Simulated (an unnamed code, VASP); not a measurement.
## Cross-check of TiSe2 between VASP and the unnamed code

One calculation is typed for both programs; each brings its own data sets. How far apart do they land? The cell is taken from a series of runs on this material, whose earlier steps may have relaxed, scaled, displaced or heated it; both programs get it as it stands.

Calculated with the unnamed code; plane waves, with VASP 6.6.1 beside it; PBE.

### 1. Set-up

The cell holds 3 atoms: 1 Ti and 2 Se. Its edges and angles: a = 3.424 Å, b = 3.476 Å, c = 30.460 Å, α = 90.0°, β = 90.0°, γ = 119.5°. Vacuum lies along c.

### 2. The unnamed code: zone-centre phonons, PBE, pair 1

The unnamed code runs on its PAW soft_1 files.

Second derivatives magnify differences that forces hide, and they need a tight electronic threshold.

Input file input.yaml:

```yaml
crystal:
  lattice:
    - [3.4236962725, 0.0, 0.0]
    - [-1.7118481363, 3.0255183131, 0.0]
    - [0.0, 0.0, 30.46]
  atoms:
    - { symbol: Ti, position: [0.3344765785, 0.6689531569, 0.3282994091] }
    - { symbol: Se, position: [0.6660950441, 0.3321900881, 0.3817224908] }
    - { symbol: Se, position: [0.6660950441, 0.3321900881, 0.2748763273] }
  periodic: [true, true, false]
kpoints:
  mp_grid: { grid: [9, 9, 1] }
hamiltonian:
  xc: pbe
  pseudopotentials: { kind: paw, paw: { folder: soft_1 } }
scf:
  occupations: { method: fixed }
output:
  eigenvalues: true
phonons:
  method: dfpt
```

Run with:

```
$ dft run input.yaml --threads 4 --pin off --max-ram 16384MiB --backend cpu --events-out ev --progress --plain --runs-dir out
```

Numbers of over 12 decimals in the logs are rounded to 6 here.

Output:

```text
Warning: crystal.symmetry: narrowed to the stabiliser of the run's FFT grids — unitary ops 4 → 2. A phonons.method: dfpt run fills in the rows of the dynamical matrix that it does not solve by its symmetry operations, which is exact only for operations that map its FFT grids onto themselves: filled in by any other, the frequencies could depend on the order in which like atoms are typed, or, by more than the grids' own error, on where the crystal sits among the grids' points. Excluded: 2 operations. The run can therefore solve more perturbations, solve them on more k-points, or both, and cost more. [rest of the remark cut]
Engine: dft, aarch64-unknown-linux-gnu
Pseudopotentials: kind: paw
Pseudopotential: Ti, paw, valence charge 12, recommended cutoff 420 eV (normal), soft_1/Ti.paw
Pseudopotential: Se, paw, valence charge 16, recommended cutoff 420 eV (normal), soft_1/Se.paw
Functional definition: PBE
  parameter kappa = 0.804
  parameter beta = 0.066725
  exchange = pbe_x(kappa = kappa, mu = beta*pi^2/3)
  correlation = pbe_c(beta = beta)
Crystal: 3 atoms, lattice volume = 315.519 Å³
Basis set: ecut = 420 eV, 6131 PW (Γ), exchange–correlation on 48×48×432 points (8 copies of the dense FFT grid, shifted against one another)
Bands: 27, of which v1, the nominal top of the filled ones, is band 22 counted from 1 (21 counted from 0)
Symmetry: 4 space group operations
k-points: 25 of 81 (irreducible under 2 space group operations, time reversal used)
Non-local potential: Ti, projectors of the file, l = 0: 3, l = 1: 2, l = 2: 3, l = 3: 1
Non-local potential: Se, projectors of the file, l = 0: 2, l = 1: 2, l = 2: 3, l = 3: 1
PAW form: soft (Blöchl's): semilocal exchange-correlation on the pseudo side does not see the compensation charge
PAW one-centre angular grid: Ti, 590 points (default); XC on 64 Gauss nodes
PAW one-centre angular grid: Se, 590 points (default); XC on 64 Gauss nodes
Initial density: superposition of atomic densities (neutral atoms: chi_scale 0, normalization atom)
Initial wavefunctions: pseudopotential atomic-orbital guess
Functional: x = pbe(κ = 0.804, μ = 0.219515), c = pbe(β = 0.066725)
SCF iter   1: F=—  HF=-13441.295447 eV  |F-HF|=—  |Δ(HF+E_count)|=         —  Δρ=2.22e-2  dr2=1.88e0  ethr=3.10e-3  ⟨swp⟩=6.1  Hψ=2832  notcnv=0  defer=53
preconditioner: auto → Resta (q_TF=auto, 1.965 Å⁻¹)  ε∞=2.3  [insulator: Δε(μ)=0.562 eV  Ē_g=7.468 eV  n_scr=18 (ndim 8)  ℏωp=8.4 eV  f_vac=0.763  ε∞_Penn≈2.3  vacuum switching on, ρ_ref=4.0e-3 e/Å³]
SCF iter   2: F=—  HF=-13441.103920 eV  |F-HF|=—  |Δ(HF+E_count)|=   1.92e-1  Δρ=1.97e-2  dr2=2.66e0  ethr=3.10e-3  ⟨swp⟩=4.0  Hψ=1515  notcnv=0  defer=60
SCF iter   3: F=—  HF=-13440.948666 eV  |F-HF|=—  |Δ(HF+E_count)|=   1.55e-1  Δρ=1.29e-2  dr2=9.08e-1  ethr=3.10e-3  ⟨swp⟩=3.4  Hψ=1011  notcnv=0  defer=62
SCF iter   4: F=—  HF=-13440.869263 eV  |F-HF|=—  |Δ(HF+E_count)|=   7.94e-2  Δρ=7.19e-3  dr2=2.51e-1  ethr=2.06e-3  ⟨swp⟩=2.0  Hψ=949  notcnv=0  defer=55
SCF iter   5: F=—  HF=-13440.842124 eV  |F-HF|=—  |Δ(HF+E_count)|=   2.71e-2  Δρ=9.77e-4  dr2=2.98e-3  ethr=5.70e-4  ⟨swp⟩=2.5  Hψ=877  notcnv=0  defer=58
SCF iter   6: F=—  HF=-13440.843738 eV  |F-HF|=—  |Δ(HF+E_count)|=   1.61e-3  Δρ=3.73e-4  dr2=2.62e-4  ethr=6.78e-6  ⟨swp⟩=3.0  Hψ=1456  notcnv=0  defer=75
SCF iter   7: F=—  HF=-13440.843787 eV  |F-HF|=—  |Δ(HF+E_count)|=   4.83e-5  Δρ=1.23e-4  dr2=3.47e-5  ethr=5.96e-7  ⟨swp⟩=3.0  Hψ=1403  notcnv=0  defer=75
SCF iter   8: F=—  HF=-13440.843779 eV  |F-HF|=—  |Δ(HF+E_count)|=   7.78e-6  Δρ=9.42e-5  dr2=2.27e-5  ethr=7.89e-8  ⟨swp⟩=2.6  Hψ=1241  notcnv=0  defer=68
SCF iter   9: F=—  HF=-13440.843774 eV  |F-HF|=—  |Δ(HF+E_count)|=   5.39e-6  Δρ=4.45e-5  dr2=4.72e-6  ethr=5.17e-8  ⟨swp⟩=2.3  Hψ=831  notcnv=0  defer=69
SCF iter  10: F=—  HF=-13440.843776 eV  |F-HF|=—  |Δ(HF+E_count)|=   2.03e-6  Δρ=9.79e-6  dr2=3.63e-7  ethr=1.07e-8  ⟨swp⟩=2.6  Hψ=1102  notcnv=0  defer=71
SCF iter  11: F=—  HF=-13440.843826 eV  |F-HF|=—  |Δ(HF+E_count)|=   5.06e-5  Δρ=2.36e-6  dr2=1.50e-8  ethr=8.25e-10  ⟨swp⟩=2.8  Hψ=1265  notcnv=0  defer=69
SCF iter  12: F=—  HF=-13440.843826 eV  |F-HF|=—  |Δ(HF+E_count)|=   1.76e-9  Δρ=6.67e-7  dr2=1.51e-9  ethr=3.41e-11  ⟨swp⟩=3.5  Hψ=1331  notcnv=0  defer=68
SCF iter  13: F=—  HF=-13440.843826 eV  |F-HF|=—  |Δ(HF+E_count)|=  5.33e-10  Δρ=1.71e-7  dr2=1.56e-10  ethr=3.43e-12  ⟨swp⟩=3.4  Hψ=1239  notcnv=0  defer=68
SCF iter  14: F=-13440.843826 eV  HF=-13440.843826 eV  |F-HF|=6.18e-11  |Δ(HF+E_count)|=  2.07e-10  Δρ=3.72e-8  dr2=4.23e-12  ethr=1.00e-12  ⟨swp⟩=20.2  Hψ=5218  notcnv=0
SCF 1 converged in 14 iterations: F = -13440.843826 eV  dr2 = 4.23e-12
  greatest PAW one-centre occupation: 1.000 electrons in one spin orbital (limit 2), on the Se atom at site 1 (counted from 0), in its partial waves of l = 2
DFPT response loops at Γ: preconditioner auto → none (the input reference at scf.mixing.eps_inf says where Resta's filter doesn't serve); β = 0.50; Broyden in place of MSR1
SCF converged after 14 iterations
Free energy (F): -13440.843826 eV
Harris-Foulkes:  -13440.843826 eV  (|F-HF|=6.18e-11)
Internal energy: -13440.843826 eV  (E = F + TS)
E sigma→0 (E₀):  -13440.843826 eV
Fermi energy:    -6.008635 eV
--- Per-component energies (eV) ---
  E_band       = -1579.799232
  E_kinetic    = 501.524758
  E_local      = -106366.306114  (includes V_loc(G=0)·N_el)
  E_nonlocal   = -648.814351
  E_hartree    = 52904.556081
  E_xc         = -286.922633
  E_vxc        = -326.895889  (∫ρ·V_xc dr)
  E_paw        = -5301.379249  (= ΣΔE_a)
  E_vpaw       = -548.419145  (= ΣTr[D̂ρ^β])
  E_aug_tail   = -0.000818  (compensation charges beyond the density's cutoff)
  E_ewald      = 45756.498500
  E_smearing   = -0.000000  (= −TS)
  E_closure    = 0.000000  (closes the sum)
  Σ components = -13440.843826   (vs F -13440.843826, Δ=0.00e0)
--- Band table (eV; the first three rows and the last of 25) ---
  k-point 0: bands = [... 18 lower, -6.8576, -6.8097, -6.1311, -6.0086, -4.6805, -2.9556, -2.9024, -2.8207, ... 1 higher]
  k-point 1: bands = [... 18 lower, -7.0427, -6.7825, -6.2294, -6.2172, -4.7919, -3.2279, -3.1974, -2.8717, ... 1 higher]
  k-point 2: bands = [... 18 lower, -7.7843, -6.6543, -6.5926, -6.4862, -5.1724, -3.4658, -3.2598, -3.2315, ... 1 higher]
  k-point 24: bands = [... 18 lower, -8.8061, -7.8281, -7.5688, -6.4513, -5.2952, -3.5617, -3.4737, -3.0670, ... 1 higher]
--- Phonons (Γ-DFPT): 9 representative perturbations + reference, on 25 of 81 k-points (Σ response iterations 39) ---
  ASR residual: 6.082e-5 → 0.000e0 eV/Å²; symmetrization residual: 1.067e-5 eV/Å²
  The last average, over the group as it would stand without the narrowing to the FFT grids, took up to 3.811e-6 eV/Å² of the zone centre's force constants
  ASR residual per site (eV/Å²): 6.08e-5 2.45e-5 3.91e-5
  Γ frequencies (cm⁻¹): 0.00 0.00 0.00 64.84 70.86 212.72 215.58 227.61 303.68
  non-analytic LO–TO correction: not included (Born effective charges unavailable; polar crystals: no LO–TO splitting at Γ)
```

Elapsed: 64 s, on 4 threads of Arm Neoverse V1, shared host; peak memory 1.2 GiB.

[end of part 1 of 3]

[Lines on the potential files, build, host, timing and source positions are cut from VASP's logs without a mark.]

[Logs are printed without paths, hosts, clocks, repeated set-up lines and the standing remarks that a program may print on its own settings, such as how far it seeks lower states.]

[Hosts, paths, dates, database ids (printed as entryN), source tags and the programs' standing remarks are cut or masked in the printed files.]

[VASP runs that did not converge can be left out without a line of their own.]
